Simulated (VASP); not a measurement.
Computed with PBE GGA, VASP's PBE PAW potentials (set 64) (plane waves; VASP 6.6.1).

A VASP calculation is set up with these files.

**POSCAR**
```
PbF2(110) slab
1
    4.2392295280    -0.0000000000    -0.0000000000
   -0.0000000000     5.9951762925     0.0000000000
    0.0000000000     0.0000000000    32.0962531930
Pb F
8 16
Direct
  0.0000000000   0.0000000000   0.2728848865
  0.5000000000   0.5000000000   0.3296556374
  0.0000000000   0.0000000000   0.4020195065
  0.5000000000   0.5000000000   0.4666843708
  0.0000000000   0.0000000000   0.5333156292
  0.5000000000   0.5000000000   0.5979804935
  0.0000000000   0.0000000000   0.6703443626
  0.5000000000   0.5000000000   0.7271151135
  0.5000000000   0.2341548667   0.2710977759
  0.0000000000   0.2391338018   0.3327911843
  0.0000000000   0.7608661982   0.3327911843
  0.5000000000   0.7658451333   0.2710977759
  0.5000000000   0.2485641748   0.4011429290
  0.0000000000   0.2494965566   0.4669278554
  0.0000000000   0.7505034434   0.4669278554
  0.5000000000   0.7514358252   0.4011429290
  0.5000000000   0.2505034434   0.5330721446
  0.0000000000   0.2514358252   0.5988570710
  0.0000000000   0.7485641748   0.5988570710
  0.5000000000   0.7494965566   0.5330721446
  0.5000000000   0.2608661982   0.6672088157
  0.0000000000   0.2658451333   0.7289022241
  0.0000000000   0.7341548667   0.7289022241
  0.5000000000   0.7391338018   0.6672088157
```

**KPOINTS**
```
Automatic
0
gamma
5 4 1
0 0 0
```

**INCAR**
```
ALGO=Normal
DIPOL=0.5 0.5 0.5
EDIFF=1E-5
EDIFFG=-0.03
ENCUT=450
GGA=PE
IBRION=2
IDIPOL=3
ISIF=2
ISMEAR=0
LASPH=T
LCHARG=F
LDIPOL=T
LMAXMIX=4
LREAL=Auto
LWAVE=T
NELM=100
NELMIN=4
NSW=120
PREC=Normal
SIGMA=0.05
SYSTEM=PbF2(110) slab
```

POTCAR, in this order: Pb_d F (PBE.64 set). Program: vasp_std.

The run wrote:

File OSZICAR:
```
...
DAV:   7    -0.114310094555E+03   -0.61275E-01   -0.56471E+00  2708   0.596E+00    0.517E+00
DAV:   8    -0.114160089419E+03    0.15001E+00   -0.11964E+00  2716   0.502E+00    0.142E+00
DAV:   9    -0.114120415311E+03    0.39674E-01   -0.19699E-01  3368   0.179E+00    0.330E-01
DAV:  10    -0.114127623062E+03   -0.72078E-02   -0.25993E-02  3212   0.503E-01    0.190E-01
DAV:  11    -0.114128823734E+03   -0.12007E-02   -0.31454E-03  3432   0.225E-01    0.854E-02
DAV:  12    -0.114129013716E+03   -0.18998E-03   -0.85765E-04  3200   0.121E-01    0.417E-02
DAV:  13    -0.114129686201E+03   -0.67248E-03   -0.27624E-04  2912   0.795E-02    0.244E-02
DAV:  14    -0.114130706556E+03   -0.10204E-02   -0.27519E-04  2674   0.630E-02    0.216E-02
DAV:  15    -0.114131472666E+03   -0.76611E-03   -0.13618E-04  2888   0.611E-02    0.896E-03
DAV:  16    -0.114131708853E+03   -0.23619E-03   -0.30738E-05  2272   0.283E-02    0.555E-03
DAV:  17    -0.114131846331E+03   -0.13748E-03   -0.10487E-05  1816   0.148E-02    0.385E-03
DAV:  18    -0.114131905152E+03   -0.58821E-04   -0.38993E-06  1728   0.983E-03    0.270E-03
DAV:  19    -0.114131971121E+03   -0.65969E-04   -0.55847E-06  1728   0.107E-02    0.217E-03
DAV:  20    -0.114131988674E+03   -0.17553E-04   -0.16264E-06  1744   0.804E-03    0.151E-03
DAV:  21    -0.114132013312E+03   -0.24638E-04   -0.21579E-06  1626   0.502E-03    0.145E-03
DAV:  22    -0.114132024289E+03   -0.10978E-04   -0.10500E-06  1720   0.487E-03    0.560E-04
DAV:  23    -0.114132032107E+03   -0.78172E-05   -0.79969E-07  1652   0.320E-03
   1 F= -.11413203E+03 E0= -.11413203E+03  d E =-.114132E+03
       N       E                     dE             d eps       ncg     rms          rms(c)
DAV:   1    -0.114134077546E+03   -0.20533E-02   -0.56249E+00  2454   0.732E+00    0.263E-01
DAV:   2    -0.114146308830E+03   -0.12231E-01   -0.13111E-01  3032   0.152E+00    0.123E-01
DAV:   3    -0.114146256682E+03    0.52148E-04   -0.30620E-03  3206   0.223E-01    0.937E-02
DAV:   4    -0.114145980530E+03    0.27615E-03   -0.41188E-04  2814   0.124E-01    0.392E-02
DAV:   5    -0.114145920339E+03    0.60191E-04   -0.22510E-04  3028   0.784E-02    0.165E-02
DAV:   6    -0.114145916843E+03    0.34962E-05   -0.11591E-04  2936   0.530E-02    0.122E-02
DAV:   7    -0.114145915203E+03    0.16396E-05   -0.21486E-05  1978   0.284E-02
   2 F= -.11414592E+03 E0= -.11414592E+03  d E =-.138831E-01
       N       E                     dE             d eps       ncg     rms          rms(c)
DAV:   1    -0.114031813445E+03    0.11410E+00   -0.50459E+01  2436   0.221E+01    0.863E-01
DAV:   2    -0.114167586544E+03   -0.13577E+00   -0.14566E+00  3048   0.523E+00    0.426E-01
DAV:   3    -0.114166812887E+03    0.77366E-03   -0.30795E-02  2962   0.793E-01    0.314E-01
DAV:   4    -0.114164082366E+03    0.27305E-02   -0.43782E-03  2976   0.446E-01    0.144E-01
DAV:   5    -0.114163476204E+03    0.60616E-03   -0.23478E-03  3064   0.294E-01    0.581E-02
DAV:   6    -0.114163406630E+03    0.69574E-04   -0.99047E-04  3304   0.176E-01    0.335E-02
DAV:   7    -0.114163406461E+03    0.16826E-06   -0.29929E-04  3328   0.110E-01    0.204E-02
DAV:   8    -0.114163429686E+03   -0.23225E-04   -0.78293E-05  2464   0.648E-02    0.101E-02
DAV:   9    -0.114163471770E+03   -0.42083E-04   -0.75535E-05  2602   0.413E-02    0.951E-03
DAV:  10    -0.114163526280E+03   -0.54511E-04   -0.48984E-06  1668   0.274E-02    0.660E-03
DAV:  11    -0.114163568801E+03   -0.42521E-04   -0.10853E-05  1798   0.220E-02    0.252E-03
DAV:  12    -0.114163604304E+03   -0.35502E-04   -0.65190E-06  1646   0.163E-02    0.250E-03
DAV:  13    -0.114163633144E+03   -0.28841E-04   -0.28350E-06  1662   0.914E-03    0.236E-03
DAV:  14    -0.114163642598E+03   -0.94538E-05   -0.16207E-06  1714   0.744E-03
   3 F= -.11416364E+03 E0= -.11416364E+03  d E =-.316105E-01
       N       E                     dE             d eps       ncg     rms          rms(c)
DAV:   1    -0.114148869033E+03    0.14764E-01   -0.95806E+00  2430   0.990E+00    0.365E-01
DAV:   2    -0.114171034122E+03   -0.22165E-01   -0.23866E-01  2938   0.208E+00    0.164E-01
DAV:   3    -0.114170832399E+03    0.20172E-03   -0.55866E-03  3362   0.393E-01    0.124E-01
DAV:   4    -0.114170395152E+03    0.43725E-03   -0.69679E-04  3460   0.193E-01    0.608E-02
DAV:   5    -0.114170246983E+03    0.14817E-03   -0.40944E-04  3538   0.149E-01    0.230E-02
DAV:   6    -0.114170258973E+03   -0.11990E-04   -0.33710E-04  3056   0.957E-02    0.175E-02
DAV:   7    -0.114170262843E+03   -0.38692E-05   -0.38942E-05  2282   0.353E-02
   4 F= -.11417026E+03 E0= -.11417026E+03  d E =-.662024E-02
       N       E                     dE             d eps       ncg     rms          rms(c)
DAV:   1    -0.114168591214E+03    0.16678E-02   -0.93366E-01  2472   0.308E+00    0.110E-01
DAV:   2    -0.114170562830E+03   -0.19716E-02   -0.21360E-02  2948   0.579E-01    0.465E-02
DAV:   3    -0.114170563434E+03   -0.60408E-06   -0.59867E-04  3214   0.103E-01    0.368E-02
DAV:   4    -0.114170533572E+03    0.29862E-04   -0.50873E-05  2426   0.431E-02    0.197E-02
DAV:   5    -0.114170524070E+03    0.95019E-05   -0.37317E-05  2202   0.491E-02
   5 F= -.11417052E+03 E0= -.11417052E+03  d E =-.688147E-02
       N       E                     dE             d eps       ncg     rms          rms(c)
DAV:   1    -0.114166068075E+03    0.44655E-02   -0.32962E+00  2412   0.578E+00    0.218E-01
DAV:   2    -0.114173219851E+03   -0.71518E-02   -0.75843E-02  2886   0.106E+00    0.880E-02
DAV:   3    -0.114173212276E+03    0.75747E-05   -0.20826E-03  3142   0.185E-01    0.681E-02
DAV:   4    -0.114173057782E+03    0.15449E-03   -0.16532E-04  2620   0.105E-01    0.317E-02
DAV:   5    -0.114173005203E+03    0.52579E-04   -0.13531E-04  2894   0.115E-01    0.127E-02
DAV:   6    -0.114173013988E+03   -0.87851E-05   -0.16145E-04  2870   0.730E-02    0.128E-02
DAV:   7    -0.114173014740E+03   -0.75149E-06   -0.31298E-05  2098   0.254E-02
   6 F= -.11417301E+03 E0= -.11417301E+03  d E =-.249067E-02
       N       E                     dE             d eps       ncg     rms          rms(c)
DAV:   1    -0.114171578377E+03    0.14356E-02   -0.91364E-01  2412   0.305E+00    0.114E-01
DAV:   2    -0.114173544595E+03   -0.19662E-02   -0.20911E-02  2950   0.569E-01    0.461E-02
DAV:   3    -0.114173541177E+03    0.34182E-05   -0.59747E-04  3252   0.974E-02    0.365E-02
DAV:   4    -0.114173496852E+03    0.44325E-04   -0.42152E-05  2252   0.469E-02    0.183E-02
DAV:   5    -0.114173475440E+03    0.21412E-04   -0.36062E-05  2222   0.630E-02    0.744E-03
DAV:   6    -0.114173477219E+03   -0.17793E-05   -0.50818E-05  2358   0.444E-02
   7 F= -.11417348E+03 E0= -.11417348E+03  d E =-.295315E-02
       N       E                     dE             d eps       ncg     rms          rms(c)
DAV:   1    -0.114173211058E+03    0.26438E-03   -0.14947E-01  2424   0.124E+00    0.469E-02
DAV:   2    -0.114173535356E+03   -0.32430E-03   -0.34443E-03  2932   0.218E-01    0.180E-02
DAV:   3    -0.114173534087E+03    0.12698E-05   -0.96570E-05  2868   0.395E-02    0.140E-02
DAV:   4    -0.114173524406E+03    0.96804E-05   -0.79798E-06  1706   0.356E-02
   8 F= -.11417352E+03 E0= -.11417352E+03  d E =-.300034E-02
       N       E                     dE             d eps       ncg     rms          rms(c)
DAV:   1    -0.114171468034E+03    0.20661E-02   -0.15446E+00  2488   0.386E+00    0.133E-01
DAV:   2    -0.114174423922E+03   -0.29559E-02   -0.32918E-02  2996   0.770E-01    0.581E-02
DAV:   3    -0.114174429002E+03   -0.50803E-05   -0.11743E-03  3046   0.137E-01    0.510E-02
DAV:   4    -0.114174375082E+03    0.53920E-04   -0.98589E-05  2800   0.504E-02    0.321E-02
DAV:   5    -0.114174309607E+03    0.65475E-04   -0.10806E-04  2754   0.117E-01    0.163E-02
DAV:   6    -0.114174304014E+03    0.55929E-05   -0.69301E-05  2784   0.657E-02
   9 F= -.11417430E+03 E0= -.11417430E+03  d E =-.779608E-03
```

OUTCAR:
```
------------------------ aborting loop because EDIFF is reached ----------------------------------------
  FORCE on cell =-STRESS in cart. coord.  units (eV):
  Direction    XX          YY          ZZ          XY          YZ          ZX
  --------------------------------------------------------------------------------------
  Total       -6.0962046     -5.1841007     -4.8543784      0.0000000      0.0000000      0.0000000
  in kB      -11.9736592    -10.1821804     -9.5345671      0.0000000      0.0000000      0.0000000
  external PRESSURE =     -10.5634689 kB  Pullay stress =       0.0000000 kB
  volume of cell :      815.72
      direct lattice vectors                 reciprocal lattice vectors
     4.239229528  0.000000000  0.000000000     0.235891922  0.000000000  0.000000000
     0.000000000  5.995176293  0.000000000     0.000000000  0.166800766  0.000000000
     0.000000000  0.000000000 32.096253193     0.000000000  0.000000000  0.031156285
 POSITION                                       TOTAL-FORCE (eV/Angst)
 -----------------------------------------------------------------------------------
      0.00000      0.00000      8.74429         0.000000      0.000000      0.001862
      2.11961      2.99759     10.58249         0.000000      0.000000      0.006886
      0.00000      0.00000     12.93368         0.000000      0.000000     -0.003461
      2.11961      2.99759     14.93307         0.000000      0.000000     -0.000130
      0.00000      0.00000     17.16318         0.000000      0.000000      0.000130
      2.11961      2.99759     19.16257         0.000000      0.000000      0.003461
      0.00000      0.00000     21.51376         0.000000      0.000000     -0.006886
      2.11961      2.99759     23.35196         0.000000      0.000000     -0.001862
      2.11961      1.41739      8.74688        -0.000000     -0.002239     -0.008710
      0.00000      1.44324     10.63817         0.000000      0.010721      0.001064
      0.00000      4.55194     10.63817         0.000000     -0.010721      0.001064
      2.11961      4.57778      8.74688         0.000000      0.002239     -0.008710
      2.11961      1.48486     12.89370        -0.000000      0.013695      0.012890
      0.00000      1.49114     14.97039         0.000000      0.008872     -0.000675
      0.00000      4.50404     14.97039         0.000000     -0.008872     -0.000675
      2.11961      4.51031     12.89370         0.000000     -0.013695      0.012890
      2.11961      1.50645     17.12586         0.000000     -0.008872      0.000675
      0.00000      1.51273     19.20255         0.000000     -0.013695     -0.012890
      0.00000      4.48245     19.20255         0.000000      0.013695     -0.012890
      2.11961      4.48873     17.12586         0.000000      0.008872      0.000675
      2.11961      1.55435     21.45808         0.000000     -0.010721     -0.001064
      0.00000      1.58020     23.34938         0.000000      0.002239      0.008710
      0.00000      4.41498     23.34938         0.000000     -0.002239      0.008710
      2.11961      4.44083     21.45808         0.000000      0.010721     -0.001064
 -----------------------------------------------------------------------------------
    total drift:                                0.000000      0.000000      0.000000
  FREE ENERGIE OF THE ION-ELECTRON SYSTEM (eV)
  ---------------------------------------------------
  free  energy   TOTEN  =      -114.1743040144 eV

  energy  without entropy=     -114.1743040144  energy(sigma->0) =     -114.17430401

 reached required accuracy - stopping structural energy minimisation
```
(Selected blocks of OUTCAR.)

CONTCAR:
```
PbF2(110) slab
   1.00000000000000
     4.2392295280000001    0.0000000000000000    0.0000000000000000
     0.0000000000000000    5.9951762925000001    0.0000000000000000
     0.0000000000000000    0.0000000000000000   32.0962531930000026
  Pb              F
     8    16
Direct
     0.0000000000000000    0.0000000000000000    0.2724396047100142
     0.5000000000000000    0.5000000000000000    0.3297110833922552
     0.0000000000000000    0.0000000000000000    0.4029655122807542
     0.5000000000000000    0.5000000000000000    0.4652589660192646
     0.0000000000000000    0.0000000000000000    0.5347410339807357
     0.5000000000000000    0.5000000000000000    0.5970344877192458
     0.0000000000000000    0.0000000000000000    0.6702889166077449
     0.5000000000000000    0.5000000000000000    0.7275603952899858
     0.5000000000000000    0.2364219947166101    0.2725201800476185
     0.0000000000000000    0.2407333301547156    0.3314459919570576
     0.0000000000000000    0.7592666698452842    0.3314459919570576
     0.5000000000000000    0.7635780052833897    0.2725201800476185
     0.5000000000000000    0.2476762636184112    0.4017198681448002
     0.0000000000000000    0.2487232075188711    0.4664218203097105
     0.0000000000000000    0.7512767924811289    0.4664218203097105
     0.5000000000000000    0.7523237363815886    0.4017198681448002
     0.5000000000000000    0.2512767924811289    0.5335781796902895
     0.0000000000000000    0.2523237363815888    0.5982801318551998
     0.0000000000000000    0.7476762636184114    0.5982801318551998
     0.5000000000000000    0.7487232075188711    0.5335781796902895
     0.5000000000000000    0.2592666698452843    0.6685540080429423
     0.0000000000000000    0.2635780052833899    0.7274798199523814
     0.0000000000000000    0.7364219947166103    0.7274798199523814
     0.5000000000000000    0.7407333301547158    0.6685540080429423
```

At this cut-off the stress carries a Pulay error, which pulls relaxed volumes low.

The cell is a thin slab with vacuum, built from PbF2 (fluorite, the β form): (110) face.
